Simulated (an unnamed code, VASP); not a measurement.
# Cross-check of GeCl2 between VASP and the unnamed code, part 3 of 3

Aim: how closely do two programs agree when they are given the same cell, functional and k mesh? The cell is generated by rule, not measured, and may not be a known phase. The cell is taken from a series of runs on this material, whose earlier steps may have relaxed, scaled, displaced or heated it; both programs get it as it stands.

VASP 6.6.1 and the unnamed code.

So far: The structure; the unnamed code: zone-centre phonons, LDA; VASP: zone-centre phonons, LDA.

### 3. VASP: zone-centre phonons, LDA (continued)

Level of this step: LDA; plane waves and PAW (Ge_d, Cl); invented cell (VASP).

Numbers of over 12 decimals in the logs are rounded to 6 here.

OUTCAR, selected parts (step 3):

```text
ion  position               nearest neighbor table
   1  0.000  0.000  0.000-   3 2.78   3 2.78   3 2.78   2 2.78   2 2.78   2 2.78   3 2.78   2 2.78

  LATTYP: Found a face centered cubic cell.
 ALAT       =     6.4133674746

 Subroutine GETGRP returns: Found 48 space group operations
 (whereof 48 operations were pure point group operations)

The static configuration has the point symmetry O_h .

 Found     29 irreducible k-points:

   k-points           NKPTS =     29   k-points in BZ     NKDIM =     29   number of bands    NBANDS=     20

   dimension x,y,z NGX =    36 NGY =   36 NGZ =   36
   dimension x,y,z NGXF=    72 NGYF=   72 NGZF=   72

   ENCUT  =  500.0 eV  36.75 Ry    6.06 a.u.   8.27  8.27  8.27*2*pi/ulx,y,z

   NELECT =      28.0000    total number of electrons

 k-points in reciprocal lattice and weights: Automatic mesh
   0.00000000  0.00000000  0.00000000       0.002
   0.12500000  0.00000000  0.00000000       0.016
   0.25000000  0.00000000  0.00000000       0.016
   0.37500000  0.00000000  0.00000000       0.016
   0.50000000  0.00000000  0.00000000       0.008
   0.12500000  0.12500000  0.00000000       0.012
   0.25000000  0.12500000  0.00000000       0.047
   0.37500000  0.12500000  0.00000000       0.047
   0.50000000  0.12500000  0.00000000       0.047
[...]
-0.37500000  0.50000000  0.12500000       0.023
  -0.25000000  0.50000000  0.25000000       0.012

 average (electrostatic) potential at core
       1 -77.0004       2 -95.8047       3 -95.8047

  Total       -0.0110845     -0.0110845     -0.0110845     -0.0000000      0.0000000     -0.0000000
  in kB       -0.2692953     -0.2692953     -0.2692953     -0.0000000      0.0000000     -0.0000000
  external PRESSURE =      -0.2692953 kB  Pullay stress =       0.0000000 kB

  energy-cutoff  :      500.00
  volume of cell :       65.95
      direct lattice vectors                 reciprocal lattice vectors
     0.000000000  3.206683737  3.206683737    -0.155924326  0.155924326  0.155924326
     3.206683737  0.000000000  3.206683737     0.155924326 -0.155924326  0.155924326
     3.206683737  3.206683737  0.000000000     0.155924326  0.155924326 -0.155924326

 POSITION                                       TOTAL-FORCE (eV/Angst)
 -----------------------------------------------------------------------------------
      0.00000      0.00000      0.00000        -0.000000      0.000000      0.000000
      1.60334      1.60334      1.60334         0.000000      0.000000      0.000000
      4.81003      4.81003      4.81003        -0.000000     -0.000000     -0.000000
 -----------------------------------------------------------------------------------
    total drift:                               -0.000000      0.000000      0.000000

 MACROSCOPIC STATIC DIELECTRIC TENSOR (including local field effects in DFT)
 ------------------------------------------------------
           6.347104     0.000000    -0.000000
           0.000000     6.347104     0.000000
          -0.000000     0.000000     6.347104
 ------------------------------------------------------

 PIEZOELECTRIC TENSOR (including local field effects)  for field in x, y, z        (C/m^2)
          XX          YY          ZZ          XY          YZ          ZX
  --------------------------------------------------------------------------------
  x     0.00000     0.00000     0.00000     0.00000     0.00000     0.00000
  y     0.00000     0.00000     0.00000     0.00000     0.00000     0.00000
  z     0.00000     0.00000     0.00000     0.00000     0.00000     0.00000

 BORN EFFECTIVE CHARGES (including local field effects) (in |e|, cummulative output)
 ---------------------------------------------------------------------------------
 ion    1
    1     4.08126     0.00000     0.00000
    2     0.00000     4.08126     0.00000
    3     0.00000     0.00000     4.08126
 ion    2
    1    -2.04063     0.00000     0.00000
    2     0.00000    -2.04063     0.00000
    3     0.00000     0.00000    -2.04063
 ion    3
    1    -2.04063     0.00000     0.00000
    2     0.00000    -2.04063     0.00000
    3     0.00000     0.00000    -2.04063

 Eigenvectors and eigenvalues of the dynamical matrix
 ----------------------------------------------------

   1 f  =    6.156260 THz    38.680923 2PiTHz  205.350735 cm-1    25.460235 meV
             X         Y         Z           dx          dy          dz
      0.000000  0.000000  0.000000    -0.000000   -0.000000    0.000000
      1.603342  1.603342  1.603342     0.000000    0.000000   -0.707107
      4.810026  4.810026  4.810026    -0.000000   -0.000000    0.707107

   2 f  =    6.156260 THz    38.680923 2PiTHz  205.350735 cm-1    25.460235 meV
             X         Y         Z           dx          dy          dz
      0.000000  0.000000  0.000000    -0.000000    0.000000   -0.000000
      1.603342  1.603342  1.603342    -0.016553   -0.706913    0.000000
      4.810026  4.810026  4.810026     0.016553    0.706913    0.000000

   3 f  =    6.156260 THz    38.680923 2PiTHz  205.350735 cm-1    25.460235 meV
             X         Y         Z           dx          dy          dz
      0.000000  0.000000  0.000000     0.000000    0.000000   -0.000000
      1.603342  1.603342  1.603342    -0.706913    0.016553   -0.000000
      4.810026  4.810026  4.810026     0.706913   -0.016553   -0.000000

   4 f  =    0.090469 THz     0.568435 2PiTHz    3.017728 cm-1     0.374150 meV
             X         Y         Z           dx          dy          dz
      0.000000  0.000000  0.000000     0.603782    0.465357    0.079926
      1.603342  1.603342  1.603342     0.357746    0.275728    0.047357
      4.810026  4.810026  4.810026     0.357746    0.275728    0.047357

   5 f  =    0.090469 THz     0.568435 2PiTHz    3.017728 cm-1     0.374150 meV
             X         Y         Z           dx          dy          dz
      0.000000  0.000000  0.000000    -0.456471    0.608462   -0.094376
      1.603342  1.603342  1.603342    -0.270463    0.360519   -0.055919
      4.810026  4.810026  4.810026    -0.270463    0.360519   -0.055919

   6 f  =    0.090469 THz     0.568435 2PiTHz    3.017728 cm-1     0.374150 meV
             X         Y         Z           dx          dy          dz
      0.000000  0.000000  0.000000    -0.120747    0.026744    0.756441
      1.603342  1.603342  1.603342    -0.071544    0.015846    0.448198
      4.810026  4.810026  4.810026    -0.071544    0.015846    0.448198

   7 f/i=    1.100613 THz     6.915358 2PiTHz   36.712513 cm-1     4.551769 meV
             X         Y         Z           dx          dy          dz
      0.000000  0.000000  0.000000     0.497403   -0.301302   -0.272597
      1.603342  1.603342  1.603342    -0.419743    0.254260    0.230036
      4.810026  4.810026  4.810026    -0.419743    0.254260    0.230036

   8 f/i=    1.100613 THz     6.915358 2PiTHz   36.712513 cm-1     4.551769 meV
             X         Y         Z           dx          dy          dz
      0.000000  0.000000  0.000000    -0.233934    0.139949   -0.581542
      1.603342  1.603342  1.603342     0.197410   -0.118099    0.490746
      4.810026  4.810026  4.810026     0.197410   -0.118099    0.490746

   9 f/i=    1.100613 THz     6.915358 2PiTHz   36.712513 cm-1     4.551769 meV
             X         Y         Z           dx          dy          dz
      0.000000  0.000000  0.000000     0.332215    0.549666   -0.001360
      1.603342  1.603342  1.603342    -0.280347   -0.463847    0.001148
      4.810026  4.810026  4.810026    -0.280347   -0.463847    0.001148

 MACROSCOPIC STATIC DIELECTRIC TENSOR IONIC CONTRIBUTION
 ------------------------------------------------------
         270.793594    -0.000000     0.000000
          -0.000000   270.793594    -0.000000
           0.000000    -0.000000   270.793594
 ------------------------------------------------------

 ELASTIC MODULI CONTR FROM IONIC RELAXATION (kBar)
 Direction    XX          YY          ZZ          XY          YZ          ZX
 --------------------------------------------------------------------------------
 XX          -0.0000     -0.0000     -0.0000     -0.0000      0.0000     -0.0000
 YY          -0.0000     -0.0000     -0.0000     -0.0000     -0.0000     -0.0000
 ZZ          -0.0000     -0.0000     -0.0000      0.0000     -0.0000     -0.0000
 XY          -0.0000     -0.0000      0.0000    -60.8607      0.0000     -0.0000
 YZ           0.0000     -0.0000     -0.0000     -0.0000    -60.8607     -0.0000
 ZX          -0.0000     -0.0000     -0.0000     -0.0000     -0.0000    -60.8607
 --------------------------------------------------------------------------------

 PIEZOELECTRIC TENSOR IONIC CONTR  for field in x, y, z        (C/m^2)
          XX          YY          ZZ          XY          YZ          ZX
  --------------------------------------------------------------------------------
  x     0.00000    -0.00000     0.00000    -0.00000    -0.00000     0.00000
  y    -0.00000    -0.00000    -0.00000     0.00000    -0.00000    -0.00000
  z     0.00000    -0.00000     0.00000     0.00000     0.00000     0.00000
```

With imaginary modes the cell is no minimum, so the ionic parts of its dielectric, piezoelectric and elastic tensors have no meaning.

### 4. Side by side

Known differences besides the potentials themselves: the two LDA forms differ slightly; fixed occupations in the unnamed code, narrow Gaussian smearing in VASP; VASP's run holds the zone centre alone; the cutoff is 420 eV in the unnamed code and 500 eV in VASP; VASP's log shows a relativistic correction to its local exchange, the unnamed code's none. Total energies have different zeros and are not compared.

Compared:

```
                                                   quantity  unnamed  VASP  difference
                                                      ε∞ xx    6.34   6.35     -0.04 %
                                                      ε∞ yy    6.34   6.35     -0.04 %
                                                      ε∞ zz    6.34   6.35     -0.04 %
              Born charge of Ge1 (mean of the diagonal) (e)    4.07   4.08       -0.01
              Born charge of Cl2 (mean of the diagonal) (e)   -2.04  -2.04        0.00
optical mode 1 to 3 (imaginary, printed as negative) (cm⁻¹)   -40.6  -36.7        -3.8
                                 optical mode 4 to 6 (cm⁻¹)   205.2  205.4     -0.05 %
```

Modes are paired by rising frequency, not by their patterns, so a pair may set unlike modes beside each other; they are those without the splitting of longitudinal modes.

### 5. Results

| Item | Value |
| --- | --- |
| r.m.s. difference of the optical zone-centre modes, each program's sorted by frequency (zone-centre phonons, LDA) | 2.7 cm⁻¹ |

The r.m.s. difference of the optical zone-centre modes, each program's sorted by frequency is 2.7 cm⁻¹ (zone-centre phonons, LDA). How closely two codes agree says nothing of how well the functional describes the real material.

What the underlying runs cost (LDA, GeCl2, 3 atoms, k-mesh 8×8×8), on shared hosts:

| program | run | cutoff | q-mesh | hardware | wall time |
| --- | --- | --- | --- | --- | --- |
| VASP | DFPT phonons and dielectric response | 500 eV | – | 2 MPI ranks of Intel Xeon Platinum 8488C (Sapphire Rapids) | not given |
| unnamed code | DFPT phonons | 420 eV | 2×2×2 | 8 threads of Intel Xeon Platinum 8488C (Sapphire Rapids) | 20 s |

[Lines on the potential files, build, host, timing and source positions are cut from VASP's logs without a mark.]

[Logs are printed without paths, hosts, clocks, repeated set-up lines and the standing remarks that a program may print on its own settings, such as how far it seeks lower states.]

[Hosts, paths, dates, database ids (printed as entryN), source tags and the programs' standing remarks are cut or masked in the printed files.]

[VASP runs that did not converge can be left out without a line of their own.]
